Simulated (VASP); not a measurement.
Write the native input for VASP 6.6.1 that does the following.

| Quantity | Value |
| --- | --- |
| Task | single point |
| Functional | r2SCAN |
| Potentials or basis | VASP PAW PBE potentials, release 64 (Cr_pv, Rh_pv, F) |
| Cutoff | 520 eV |
| k mesh | 5 × 5 × 5 |
| Occupations | fermi-dirac, width 0.1 eV |
| Spin | no spin polarisation |
| Hubbard terms | Cr d U = 3.34 eV, J = 0.42 eV |
| Dipole correction | no |
| LDAUTYPE | 1 |
| Hund's J | 0.42 |
| Further INCAR settings | ALGO = Normal; EDIFF = 1e-07; NBANDS = 44 |

Crystal: CrRhF6.

```xyz
8
Lattice="4.9850 0.0000 0.0000 -2.4925 4.3171 0.0000 0.0000 -2.8781 4.7218" Properties=species:S:1:pos:R:3 pbc="T T T"
Cr    0.0000    0.0000    0.0000
Rh    2.4925   -1.4390    2.3609
F     0.9559   -1.4058    3.4757
F     0.7395    1.5307    3.4757
F     3.2896   -0.1249    3.4757
F     1.5366    2.8448    1.2461
F     1.7530   -0.0917    1.2461
F    -0.7971    1.5639    1.2461
```

The cell was built by a generator and needn't be a form met in nature.

One way to write it, as run:

POSCAR

```
CrRhF6
1.0
    4.9849505400      0.0000000000      0.0000000000
   -2.4924752700      4.3170976000      0.0000000000
    0.0000000000     -2.8780617200      4.7217517800
Cr Rh F
1 1 6
Direct
    0.0000000000      0.0000000000      0.0000000000
    0.5000000000      0.0000000000      0.5000000000
    0.2743000000      0.1651000000      0.7361000000
    0.5710000000      0.8453000000      0.7361000000
    0.8908000000      0.4618000000      0.7361000000
    0.7257000000      0.8349000000      0.2639000000
    0.4290000000      0.1547000000      0.2639000000
    0.1092000000      0.5382000000      0.2639000000
```

INCAR.step1

```
PREC = Accurate
ENCUT = 520
ISMEAR = -5
SIGMA = 0.1
LREAL = F
LASPH = T
NELM = 150
LMAXMIX = 4
LDAU = T
LDAUTYPE = 1
LDAUL = 2 -1 -1
LDAUU = 3.34 0 0
LDAUJ = 0.42 0 0
NBANDS = 44
GGA = PE
ALGO = Normal
EDIFF = 1E-4
LWAVE = T
LCHARG = F
```

INCAR.step2

```
PREC = Accurate
ENCUT = 520
EDIFF = 1E-7
ISMEAR = -1
SIGMA = 0.1
LREAL = F
LASPH = T
NELM = 150
ALGO = Normal
ISIF = 2
LWAVE = F
LCHARG = F
LMAXMIX = 4
LDAU = T
LDAUTYPE = 1
LDAUL = 2 -1 -1
LDAUU = 3.34 0 0
LDAUJ = 0.42 0 0
LDAUPRINT = 1
METAGGA = R2SCAN
LMIXTAU = T
LORBIT = 11
NBANDS = 44
ISTART = 1
```

KPOINTS

```
regular mesh
0
Gamma
  5 5 5
```

Potentials or basis: VASP PAW PBE potentials, release 64 (Cr_pv, Rh_pv, F).

The run is started by

```bash
$ cat potpaw_PBE.64/Cr_pv/POTCAR potpaw_PBE.64/Rh_pv/POTCAR potpaw_PBE.64/F/POTCAR > POTCAR
$ cp INCAR.step1 INCAR
$ mpirun -np 1 vasp_std > vasp.out
$ cp INCAR.step2 INCAR
$ mpirun -np 1 vasp_std > vasp.out
```

Results of the run:

* Pressure: -2.8 GPa
* Largest force: 2.106 eV/Å
* Band gap on the k mesh: none (metal or under the smearing width)
* Valence electrons inside the program's atomic spheres: Cr 10.12; Rh 13.58; F 6.10

Caveat: the PAW data sets were made with another functional, which shifts forces and pressure a little; an odd number of electrons without spin polarisation forces a metal; a magnetic or distorted state may lie lower; the run has no spin polarisation; U without spin polarisation on a metal has little footing.

It took 4.8 min on 1 thread of Intel(R) Xeon(R) 6975P-C (Granite Rapids), with other jobs on the host, peak memory 0.32 GiB.
